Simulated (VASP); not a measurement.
# Si in VASP: notebook, part 2 of 2

VASP 6.6.1.

## 4. Relaxation of cell and atoms, PBE

The input, INCAR:

```
SYSTEM = Si
ALGO     = Normal         ! electronic algorithm
EDIFF    = 1E-7           ! SCF threshold, eV
EDIFFG   = -0.01          ! ionic threshold
ENCUT    = 600            ! plane-wave cutoff, eV
GGA      = PE             ! functional
IBRION   = 2              ! ionic algorithm
ISIF     = 3              ! what is computed and relaxed
ISMEAR   = 0              ! smearing method
LASPH    = .TRUE.         ! aspherical terms in the spheres
LCHARG   = .FALSE.        ! write CHGCAR
LREAL    = .FALSE.        ! projectors in reciprocal space
LWAVE    = .FALSE.        ! write WAVECAR
NELM     = 100            ! most SCF steps
NSW      = 100            ! ionic steps
PREC     = Accurate       ! precision mode
SIGMA    = 0.1            ! smearing width, eV
```

The input, KPOINTS:

```
k-points
0
G
  22 22 22
  0 0 0
```

The input, POSCAR:

```
Si
1.0
    2.5786184013      0.0000000000      0.0000000000
    0.0000000000      2.5786184013      0.0000000000
    0.0000000000      0.0000000000      2.4379327934
Si
1
Direct
    0.5000000000      0.5000000000      0.5000000000
```

Potentials or basis: VASP PAW PBE potentials, release 64 (Si).

Launch:

```bash
$ cat potpaw_PBE.64/Si/POTCAR > POTCAR
$ mpirun -np 1 vasp_std > vasp.out
```

OUTCAR:

```text
SYSTEM = Si
   EDIFF = 1E-7
   EDIFFG = -0.01
   ENCUT = 600
   GGA = PE
   IBRION = 2
   ISIF = 3
   ISMEAR = 0
   LASPH = .TRUE.
   LREAL = .FALSE.
   NELM = 100
   NSW = 100
   PREC = Accurate

 ion  position               nearest neighbor table
   1  0.500  0.500  0.500-

  LATTYP: Found a simple tetragonal cell.
 ALAT       =     2.5786184013
 C/A-ratio  =     0.9454414783

  Lattice vectors:

 A1 = (   2.5786184013,   0.0000000000,   0.0000000000)
 A2 = (   0.0000000000,   2.5786184013,   0.0000000000)
 A3 = (   0.0000000000,   0.0000000000,   2.4379327934)

Analysis of symmetry for initial positions (statically):
=====================================================================
 Subroutine PRICEL returns:
 Original cell was already a primitive cell.

 Routine SETGRP: Setting up the symmetry group for a
 simple tetragonal supercell.

 Subroutine GETGRP returns: Found 16 space group operations
 (whereof 16 operations were pure point group operations)
 out of a pool of 16 trial point group operations.

The static configuration has the point symmetry D_4h.

Analysis of symmetry for dynamics (positions and initial velocities):
=====================================================================
 Subroutine PRICEL returns:
 Original cell was already a primitive cell.

 Routine SETGRP: Setting up the symmetry group for a
 simple tetragonal supercell.

 Subroutine GETGRP returns: Found 16 space group operations
 (whereof 16 operations were pure point group operations)
 out of a pool of 16 trial point group operations.

The dynamic configuration has the point symmetry D_4h.

 Subroutine INISYM returns: Found 16 space group operations
 (whereof 16 operations are pure point group operations),
 and found     1 'primitive' translations

----------------------------------------------------------------------------------------

                                     Primitive cell

  volume of cell :      16.2105

  direct lattice vectors                    reciprocal lattice vectors
     2.578618401  0.000000000  0.000000000     0.387804570  0.000000000  0.000000000
     0.000000000  2.578618401  0.000000000     0.000000000  0.387804570  0.000000000
     0.000000000  0.000000000  2.437932793     0.000000000  0.000000000  0.410183580

  length of vectors
     2.578618401  2.578618401  2.437932793     0.387804570  0.387804570  0.410183580

  position of ions in fractional coordinates (direct lattice)
     0.500000000  0.500000000  0.500000000

  ion indices of the primitive-cell ions
   primitive index   ion index
                 1           1

----------------------------------------------------------------------------------------

 KPOINTS: k-points

Automatic generation of k-mesh.
 Grid dimensions read from file:
 generate k-points for:   22   22   22

 Generating k-lattice:

  Cartesian coordinates                     Fractional coordinates (reciprocal lattice)
     0.017627480  0.000000000  0.000000000     0.045454545  0.000000000  0.000000000
     0.000000000  0.017627480  0.000000000     0.000000000  0.045454545  0.000000000
     0.000000000  0.000000000  0.018644708     0.000000000  0.000000000  0.045454545

  Length of vectors
     0.017627480  0.017627480  0.018644708

[... 39 lines left out ...]
   dimension x,y,z NGXF=    48 NGYF=   48 NGZF=   40
   ions per type =               1
   NGX,Y,Z   is equivalent  to a cutoff of  15.47, 15.47, 13.64 a.u.
   NGXF,Y,Z  is equivalent  to a cutoff of  30.95, 30.95, 27.28 a.u.
 SYSTEM =  Si
   PREC   = accura    normal or accurate (medium, high low for compatibility)
   ISTART =      0    job   : 0-new  1-cont  2-samecut
   ICHARG =      2    charge: 1-file 2-atom 10-const
   ISPIN  =      1    spin polarized calculation?
   LNONCOLLINEAR =      F non collinear calculations
   LSORBIT =      F    spin-orbit coupling
   LASPH  =      T    aspherical Exc in radial PAW
   ENCUT  =  600.0 eV  44.10 Ry    6.64 a.u.   5.15  5.15  4.87*2*pi/ulx,y,z
   NELM   =    100;   NELMIN=  2; NELMDL= -5     # of ELM steps
   EDIFF  = 0.1E-06   stopping-criterion for ELM
   LREAL  =      F    real-space projection
   EDIFFG = -.1E-01   stopping-criterion for IOM
   NSW    =    100    number of steps for IOM
   IBRION =      2    ionic relax: 0-MD 1-quasi-New 2-CG
   NFREE  =      1    steps in history (QN), initial steepest desc. (CG)
   ISIF   =      3    stress and relaxation
   ISYM   =      2    0-nonsym 1-usesym 2-fastsym
   POTIM  = 0.5000    time-step for ionic-motion
   TEBEG  =    0.0;   TEEND  =   0.0 temperature during run
   PSTRESS=    0.0 pullay stress
   NELECT =       4.0000    total number of electrons
   NUPDOWN=      -1.0000    fix difference up-down
   EMIN   =  10.00;   EMAX   =-10.00  energy-range for DOS
   EFERMI =   0.00;   METHOD = LEGACY
   ISMEAR =     0;   SIGMA  =   0.10  broadening in eV -4-tet -1-fermi 0-gaus
   EFERMI_NEDOS =   21; number of points for ismear=-14 and -15
   IALGO  =     38    algorithm
   IMIX   =      4    mixing-type and parameters
     AMIX     =   0.40;   BMIX     =  1.00
     AMIX_MAG =   1.60;   BMIX_MAG =  1.00
  volume/ion in A,a.u.               =      16.21       109.39
  Fermi-wavevector in a.u.,A,eV,Ry     =   1.026824  1.940417 14.345554  1.054368
  Thomas-Fermi vector in A             =   2.160737
   LORBIT       =      0    0 simple, 1 ext, 2 COOP (PROOUT), +10 PAW based schemes
   GGA     = PE    functional components
   LHFCALC =     F    Hartree Fock is set to
   AEXX    =    0.0000 exact exchange contribution
   IVDW    =     0    specifies the selected vdW correction
   LEPSILON=     F    determine dielectric tensor
   LRPA    =     F    only Hartree local field effects (RPA)
 conjugate gradient relaxation of ions
 non-spin polarized calculation
 Gauss-broadening in eV      SIGMA  =   0.10
  energy-cutoff  :      600.00
  volume of cell :       16.21
 maximum number of plane-waves:       558
 NGX is ok and might be reduce to    24
   NGX = 11   NGY = 11   NGZ =  9

--------------------------------------- Ionic step        1  -------------------------------------------

 number of electron       4.0000000 magnetization

 Free energy of the ion-electron system (eV)
  ---------------------------------------------------
  ext. energy  EPLUGINS =         0.00000000
  ---------------------------------------------------
  free energy    TOTEN  =        -5.05657877 eV

  energy without entropy =       -5.05441830  energy(sigma->0) =       -5.05549853

------------------------ aborting loop because EDIFF is reached ----------------------------------------

  FORCE on cell =-STRESS in cart. coord.  units (eV):
  Direction    XX          YY          ZZ          XY          YZ          ZX
  --------------------------------------------------------------------------------------
  -------------------------------------------------------------------------------------
  Total       -0.2897315     -0.2897315      0.7527077      0.0000000      0.0000000      0.0000000
  in kB      -28.6358712    -28.6358712     74.3945414      0.0000000      0.0000000      0.0000000
  external PRESSURE =       5.7075997 kB  Pullay stress =       0.0000000 kB
[... 197 lines left out ...]
--------------------------------------- Ionic step        7  -------------------------------------------

 number of electron       4.0000000 magnetization

 Free energy of the ion-electron system (eV)
  ---------------------------------------------------
  ext. energy  EPLUGINS =         0.00000000
  ---------------------------------------------------
  free energy    TOTEN  =        -5.07343171 eV

  energy without entropy =       -5.07120705  energy(sigma->0) =       -5.07231938

 E-fermi :   8.2821     XC(G=0): -10.6073

 val. band max:        8.2819816051   @ k =   0.2273   0.0909   0.0000
 cond. band min:       8.2825171814   @ k =   0.2273   0.0000   0.0909
 fundamental gap:      0.0005355763
 Fermi energy:         8.2821116105

 k-point     1 :       0.0000    0.0000    0.0000
  band No.  band energies     occupation
      1      -4.9346      2.00000
      2      15.6740      0.00000
      3      15.6897      0.00000
      4      15.8936      0.00000
      5      15.8936      0.00000
      6      15.9424      0.00000
[... 199 lines left out ...]
 k-point    24 :       0.0909    0.0909    0.0000
  band No.  band energies     occupation
      1      -4.5689      2.00000
      2      12.3519      0.00000
      3      13.4422      0.00000
      4      16.2447      0.00000
      5      17.6544      0.00000
      6      19.8561      0.00000

 [... further k-points ...]

------------------------ aborting loop because EDIFF is reached ----------------------------------------

  FORCE on cell =-STRESS in cart. coord.  units (eV):
  Direction    XX          YY          ZZ          XY          YZ          ZX
  --------------------------------------------------------------------------------------
  -------------------------------------------------------------------------------------
  Total       -0.0013920     -0.0013920      0.0081923      0.0000000     -0.0000000      0.0000000
  in kB       -0.1374102     -0.1374102      0.8086708      0.0000000     -0.0000000      0.0000000
  external PRESSURE =       0.1779502 kB  Pullay stress =       0.0000000 kB
[... 16 lines left out ...]
  FREE ENERGIE OF THE ION-ELECTRON SYSTEM (eV)
  ---------------------------------------------------
  free  energy   TOTEN  =        -5.0734317102 eV

  energy  without entropy=       -5.0712070460  energy(sigma->0) =       -5.07231938

 reached required accuracy - stopping structural energy minimisation
```

It took 82 s on 1 thread of Intel Xeon 6975P-C (Granite Rapids), shared host; peak memory 0.21 GiB.

Results:

| Property | Result |
| --- | --- |
| Free energy | -5.0734 eV |
| Relaxed volume | 16.23 Å³/atom |
| Relaxed cell | a = 2.533 Å, b = 2.533 Å, c = 2.530 Å, α = 90.00°, β = 90.00°, γ = 90.00° |
| Space group after relaxing (to 0.05 Å) | Pm-3m (No. 221) |
| Energy gained by relaxing | 16.9 meV/atom |
| Ionic steps | 7 |
| Pressure after relaxing | 0.0 GPa |
| Band gap on the k mesh | zero (band 2 reaches 15.67 eV, above the bottom of band 3 at 5.37 eV) |

The path:
| step | energy change (eV) | largest force (eV/Å) | pressure (GPa) | volume (Å³) |
| --- | --- | --- | --- | --- |
| 1 | 0.0000 | 0.0000 | 0.57 | 16.21 |
| 2 | -0.0166 | 0.0000 | -0.60 | 16.33 |
| 3 | -0.0166 | 0.0000 | -0.63 | 16.34 |
| 4 | -0.0166 | 0.0000 | -0.70 | 16.35 |
| 5 | -0.0166 | 0.0000 | -0.66 | 16.34 |
| 6 | -0.0168 | 0.0000 | 0.31 | 16.18 |
| 7 | -0.0169 | 0.0000 | 0.02 | 16.23 |

Final structure:
```cif
data_structure
_symmetry_space_group_name_H-M 'P 1'
_symmetry_Int_Tables_number 1
_cell_length_a 2.5329
_cell_length_b 2.5329
_cell_length_c 2.5300
_cell_angle_alpha 90.000
_cell_angle_beta 90.000
_cell_angle_gamma 90.000
_cell_volume 16.23
loop_
_atom_site_label
_atom_site_type_symbol
_atom_site_fract_x
_atom_site_fract_y
_atom_site_fract_z
_atom_site_occupancy
Si1 Si 0.50000 0.50000 0.50000 1
```

Levels at points of the mesh, in eV from the Fermi level:
```csv
k point,band 1,band 2,band 3,band 4,band 5
"(0.00, 0.00, 0.00)",-13.22,7.39,7.41,7.61,7.61
"(0.50, 0.00, 0.00)",-8.64,-6.55,10.01,10.97,11.02
"(0.50, 0.50, 0.00)",-3.54,-2.92,-2.92,1.46,14.27
"(0.00, 0.00, 0.50)",-8.62,-6.55,10.02,10.99,10.99
"(0.50, 0.00, 0.50)",-3.52,-2.92,-2.90,1.46,14.24
"(0.50, 0.50, 0.50)",0.49,0.51,0.51,3.47,5.09
```

## 5. The runs side by side

| task | cell | k mesh | cutoff (eV) | smearing | gap on the mesh (eV) | pressure (GPa) |
| --- | --- | --- | --- | --- | --- | --- |
| single point | a = 5.064, b = 5.065, c = 5.065 Å, 8 atoms | 4 × 4 × 4 | 520 | gaussian 0.2 eV | none | 0.2 |
| single point | a = 2.532 Å, 1 atom | 22 × 22 × 22 | 520 | gaussian 0.1 eV | none | 0.0 |
| relaxation of cell and atoms | relaxed from a = 2.579, b = 2.579, c = 2.438 Å, 1 atom | 22 × 22 × 22 | 600 | gaussian 0.1 eV | none | 0.0 |

Alike in all rows: level PBE; potentials or basis VASP PAW PBE potentials, release 64 (Si); no spin polarisation.

Absolute energies hang on the potentials; compare differences alone.
